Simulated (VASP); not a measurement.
A periodic (110) film of GaN (zinc blende) under uniaxial in-plane strain along [001], the other in-plane axis held fixed, normal axis and ions relaxed with LDA. Gaps from mBJ in VASP (PAW), over mesh and path in the film cell's folded zone.

```
strain (%)  gap (eV)
----------  --------
-1             3.037
+1             2.969
```

Q: Take the line through the two rows and predict the gap at +2 %.

A: The slope is -0.034 eV per cent, which gives 3.003 + (-0.034)(+2) = 2.94 eV. The run gave 2.90 eV, -0.04 eV from the line. Strain of either sign splits the top of the valence band, so the gap has a kink near zero strain. A line drawn across the kink averages two different slopes and understates the fall under tension.

Runs of the series that failed, ran out of time, didn't relax or are held back are left out.

The compound is GaN in the zinc blende structure, a metastable form; wurtzite is the usual one.
